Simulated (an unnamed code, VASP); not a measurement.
# Cross-check of Si2HCl (H-SiSi-Cl chair bilayer, AB) between VASP and the unnamed code, part 2 of 2

Aim: how closely do two programs agree when they are given the same cell, functional and k mesh? Of the first pair: The structure shown is the start of the unnamed-code relaxation below; VASP solves that cell, so the two are compared at the walk's first step.

VASP 6.6.1 and the unnamed code.

So far: The starting structure; the unnamed code: relaxation, PBE with D3(BJ); VASP: single point, PBE with D3(BJ), start cell, pair 1.

## (3) VASP: single point, PBE with D3(BJ), start cell, pair 1 (continued)

Level of this step: PBE with D3(BJ); plane waves and PAW (Cl, Si, H) (VASP).

Numbers of over 12 decimals in the logs are rounded to 6 here.

Parts of OUTCAR (step 3):

```text
ion  position               nearest neighbor table
   1  0.667  0.333  0.194-   3 2.13
   2  0.000  0.000  0.345-   5 2.13
   3  0.667  0.333  0.240-   1 2.13   4 2.24   4 2.24   4 2.24
   4  0.333  0.667  0.256-   7 1.42   3 2.24   3 2.24   3 2.24
   5  0.000  0.000  0.391-   2 2.13   6 2.24   6 2.24   6 2.24
   6  0.667  0.333  0.407-   8 1.42   5 2.24   5 2.24   5 2.24
   7  0.333  0.667  0.287-   4 1.42
   8  0.667  0.333  0.437-   6 1.42

  LATTYP: Found a hexagonal cell.
 ALAT       =     3.6630000000
 C/A-ratio  =    12.6562926563

 Subroutine GETGRP returns: Found  6 space group operations
 (whereof  6 operations were pure point group operations)

The static configuration has the point symmetry C_3v.

 Found     19 irreducible k-points:

   k-points           NKPTS =     19   k-points in BZ     NKDIM =     19   number of bands    NBANDS=     24

   dimension x,y,z NGX =    24 NGY =   24 NGZ =  320
   dimension x,y,z NGXF=    48 NGYF=   48 NGZF=  640

   ENCUT  =  400.0 eV  29.40 Ry    5.42 a.u.   5.97  5.97 75.60*2*pi/ulx,y,z

   NELECT =      32.0000    total number of electrons

 k-points in reciprocal lattice and weights: Automatic mesh
   0.00000000  0.00000000  0.00000000       0.007
   0.08333333  0.00000000  0.00000000       0.042
   0.16666667  0.00000000  0.00000000       0.042
   0.25000000  0.00000000  0.00000000       0.042
   0.33333333  0.00000000  0.00000000       0.042
   0.41666667  0.00000000  0.00000000       0.042
   0.50000000  0.00000000  0.00000000       0.021
   0.08333333  0.08333333  0.00000000       0.042
   0.16666667  0.08333333  0.00000000       0.083
[...]
0.33333333  0.25000000  0.00000000       0.083
   0.33333333  0.33333333  0.00000000       0.014

 dipolmoment           0.000000      0.000000     -0.196756 electrons x Angstroem

 average (electrostatic) potential at core
       1 -97.4706       2 -98.9862       3 -91.3249       4 -90.6685       5 -92.8200
       6 -92.1686       7 -39.2539       8 -40.7635

 E-fermi :  -2.0462

 k-point     1 :       0.0000    0.0000    0.0000
  band No.  band energies     occupation
    ...
     12      -4.0961      2.00000
     13      -3.6702      2.00000
     14      -3.6702      2.00000
     15      -2.1709      1.84748
     16      -2.1709      1.84748
     17      -1.8123      0.01842
     18      -0.3008      0.00000
     19       0.1208      0.00000
     20       0.1355      0.00000
     21       0.1355      0.00000
    ...

 k-point     2 :       0.0833    0.0000    0.0000
  band No.  band energies     occupation
    ...
     12      -4.2303      2.00000
     13      -4.1500      2.00000
     14      -3.8273      2.00000
     15      -2.7291      2.00000
     16      -2.3275      1.99281
     17      -1.5460      0.00009
     18      -0.0670      0.00000
     19       0.0032      0.00000
     20       0.3921      0.00000
     21       0.4757      0.00000
    ...

 k-point     3 :       0.1667    0.0000    0.0000
  band No.  band energies     occupation
    ...
     12      -5.0028      2.00000
     13      -4.2977      2.00000
     14      -4.1609      2.00000
     15      -3.6156      2.00000
     16      -2.6595      1.99999
     17      -1.3510      0.00000
     18      -0.2701      0.00000
     19       0.1640      0.00000
     20       0.7636      0.00000
     21       1.2788      0.00000
    ...

 Edisp (eV)   -1.30667

  Total       8.90356     8.90356     1.04153     0.00000     0.00000     0.00000
  in kB      26.48051    26.48051     3.09766     0.00000     0.00000     0.00000
  external pressure =       18.69 kB  Pullay stress =        0.00 kB

  energy-cutoff  :      400.00
  volume of cell :      538.70
      direct lattice vectors                 reciprocal lattice vectors
     3.663000000  0.000000000  0.000000000     0.273000273  0.157616784  0.000000000
    -1.831500000  3.172251000  0.000000000     0.000000000  0.315233568  0.000000000
     0.000000000  0.000000000 46.360000000     0.000000000  0.000000000  0.021570319

 POSITION                                       TOTAL-FORCE (eV/Angst)
 -----------------------------------------------------------------------------------
      1.83150      1.05742      9.00000        -0.000000      0.000000      1.029697
      0.00000      0.00000     15.99000        -0.000000      0.000000      0.970795
      1.83150      1.05742     11.13000        -0.000000      0.000000     -1.845536
      0.00000      2.11483     11.87000         0.000000     -0.000000     -0.753601
      0.00000      0.00000     18.12000         0.000000      0.000000     -1.844858
      1.83150      1.05742     18.86000        -0.000000      0.000000     -0.807935
      0.00000      2.11483     13.29000        -0.000000      0.000000      1.628862
      1.83150      1.05742     20.28000        -0.000000      0.000000      1.622575
 -----------------------------------------------------------------------------------
    total drift:                               -0.000000      0.000000      0.000177

  FREE ENERGIE OF THE ION-ELECTRON SYSTEM (eV)
  ---------------------------------------------------
  free  energy   TOTEN  =       -35.1703082872 eV

  energy  without entropy=      -35.1692045955  energy(sigma->0) =      -35.16975644

 vacuum level on the upper side and lower side of the slab         0.775         3.840

 total charge
# of ion       s       p       d       tot
------------------------------------------
    1        1.606   3.499   0.000   5.106
    2        1.607   3.500   0.000   5.106
    3        0.744   0.971   0.000   1.715
    4        0.758   1.090   0.000   1.847
    5        0.744   0.972   0.000   1.716
    6        0.757   1.089   0.000   1.846
    7        0.594   0.017   0.000   0.611
    8        0.595   0.017   0.000   0.611
--------------------------------------------------
tot          7.405  11.154   0.000  18.559

[... 3 further parts left out ...]
```

## (4) Side by side

Known differences besides the potentials themselves: the unnamed code cuts the interaction across the vacuum, VASP repeats the sheet with a dipole correction (LDIPOL); the cutoff is 420 eV in the unnamed code and 400 eV in VASP. Total energies have different zeros and are not compared.

Forces (eV/Å; atoms numbered as in POSCAR):

```
atom       unnamed x, y, z          VASP x, y, z
 Cl1   0.000, 0.000, 0.996   0.000, 0.000, 1.030
 Cl2   0.000, 0.000, 0.936   0.000, 0.000, 0.971
 Si3  0.000, 0.000, -1.818  0.000, 0.000, -1.846
 Si4  0.000, 0.000, -0.752  0.000, 0.000, -0.754
 Si5  0.000, 0.000, -1.814  0.000, 0.000, -1.845
 Si6  0.000, 0.000, -0.809  0.000, 0.000, -0.808
  H7   0.000, 0.000, 1.633   0.000, 0.000, 1.629
  H8   0.000, 0.000, 1.627   0.000, 0.000, 1.623
```

The forces differ by 13 meV/Å r.m.s., which is 1.6 % of the r.m.s. force of 0.799 eV/Å (both taken over all components). Where the cell holds vacuum, a pressure given here is an average over it and none of the material.

## (5) the unnamed code: relaxation, PBE with D3(BJ)

This run makes the geometry at which the two programs are then compared.

The structure compared here is the end of the unnamed-code relaxation.

This is the run of step 2 again, met here at its other cell.

## (6) VASP: single point, PBE with D3(BJ), relaxed cell, pair 2

The same cell, functional, mesh and smearing now go to VASP, with its own data sets.

File INCAR:

```
SYSTEM = Si2HCl
PREC = Accurate
ENCUT = 400
EDIFF = 1E-06
NELM = 120
ISMEAR = -1
SIGMA = 0.05
LREAL = .FALSE.
ALGO = Normal
GGA = PE
IVDW = 12
NBANDS = 24
LORBIT = 11
LWAVE = .FALSE.
LCHARG = .FALSE.
ISIF = 2
LDIPOL = .TRUE.
IDIPOL = 3
DIPOL = 0.5 0.5 0.32
LVHAR = .TRUE.
LASPH = .TRUE.
GGA_COMPAT = .FALSE.
EFERMI = MIDGAP
NELMDL = -8
KPAR = 2
```

File POSCAR:

```
Si2HCl
1.0
    3.8771028905      0.0000000000      0.0000000000
   -1.9385514453      3.3576695963      0.0000000000
    0.0000000000      0.0000000000     46.3599999977
Cl Si H
2 4 2
Direct
    0.6666666667      0.3333333333      0.2005314279
    0.0000000000      1.0000000000      0.3397390729
    0.6666666667      0.3333333333      0.2452065390
    0.3333333334      0.6666666666      0.2609451226
    0.0000000000      1.0000000000      0.3844077719
    0.6666666667      0.3333333333      0.4001685347
    0.3333333334      0.6666666666      0.2933327345
    0.6666666667      0.3333333333      0.4326144393
```

File KPOINTS:

```
Automatic mesh
0
Gamma
12 12 1
0 0 0
```

The projector-augmented-wave data sets are Cl, Si and H (PBE family, release 64).

The run is started by

```sh
$ mpirun -np 2 vasp_std
```

The program printed:

```text
[... set-up lines as in an earlier step ...]
 entering main loop
       N       E                     dE             d eps       ncg     rms          rms(c)
DAV:   1     0.214075468507E+03    0.21408E+03   -0.83946E+03   944   0.740E+02
DAV:   2     0.342718061428E+01   -0.21065E+03   -0.20104E+03  1408   0.164E+02
DAV:   3    -0.342935318411E+02   -0.37721E+02   -0.37083E+02  1176   0.736E+01
DAV:   4    -0.357036782401E+02   -0.14101E+01   -0.14058E+01  1120   0.186E+01
[...]
DAV:  22    -0.346576100500E+02   -0.56504E-04   -0.10596E-06   872   0.786E-03    0.344E-03
DAV:  23    -0.346576681882E+02   -0.58138E-04   -0.46932E-06  1112   0.807E-03    0.494E-03
DAV:  24    -0.346576691422E+02   -0.95392E-06   -0.26395E-07   888   0.265E-03
   1 F= -.35856984E+02 E0= -.35856963E+02  d E =-.430260E-04
```

Parts of OUTCAR (step 6):

```text
 Edisp (eV)   -1.19932

  Total      -0.18711    -0.18711    -0.35421     0.00000     0.00000     0.00000
  in kB      -0.49673    -0.49673    -0.94034     0.00000     0.00000     0.00000
  external pressure =       -0.64 kB  Pullay stress =        0.00 kB

 POSITION                                       TOTAL-FORCE (eV/Angst)
 -----------------------------------------------------------------------------------
      1.93855      1.11922      9.29664        -0.000000     -0.000000      0.043813
      0.00000      0.00000     15.75030         0.000000     -0.000000      0.044947
      1.93855      1.11922     11.36778        -0.000000     -0.000000     -0.043350
      0.00000      2.23845     12.09742         0.000000     -0.000000      0.006466
      0.00000      0.00000     17.82114         0.000000     -0.000000     -0.043969
      1.93855      1.11922     18.55181         0.000000      0.000000      0.007038
      0.00000      2.23845     13.59891         0.000000      0.000000     -0.007346
      1.93855      1.11922     20.05601         0.000000     -0.000000     -0.007598
 -----------------------------------------------------------------------------------
    total drift:                               -0.000000      0.000000      0.000062

  FREE ENERGIE OF THE ION-ELECTRON SYSTEM (eV)
  ---------------------------------------------------
  free  energy   TOTEN  =       -35.8569842610 eV

  energy  without entropy=      -35.8569412350  energy(sigma->0) =      -35.85696275

[... 1 part as in an earlier step ...]

[... 2 further parts left out ...]
[key lines of the parts left out:]
E-fermi :  -2.4301
```

## (7) Differences

The two programs side by side:

```
              quantity  unnamed  VASP  difference
gap on the k mesh (eV)   0.674  0.694      -0.020
```

The largest component of a force difference here is 45 meV/Å. A gap on the mesh is an upper bound, since the band edges may lie between its points. Where the cell holds vacuum, a pressure given here is an average over it and none of the material.

## (8) Results

```
r.m.s. force difference (single point, PBE with D3(BJ), start cell, pair 1)   : 1.6 % of the r.m.s. force
r.m.s. force difference (single point, PBE with D3(BJ), relaxed cell, pair 2) : 18 meV/Å
```

What this shows: The r.m.s. force difference is 18 meV/Å (single point, PBE with D3(BJ), relaxed cell, pair 2), beyond the 12 meV/Å picked in this series as the mark of a large difference. What causes the difference of the single point, PBE with D3(BJ), relaxed cell, pair 2 pair stays open here. How closely two codes agree says nothing of how well the functional describes the real material.

[Lines on the potential files, build, host, timing and source positions are cut from VASP's logs without a mark.]

[Logs are printed without paths, hosts, clocks, repeated set-up lines and the standing remarks that a program may print on its own settings, such as how far it seeks lower states.]

[Hosts, paths, dates, database ids (printed as entryN), source tags and the programs' standing remarks are cut or masked in the printed files.]

[VASP runs that did not converge can be left out without a line of their own.]
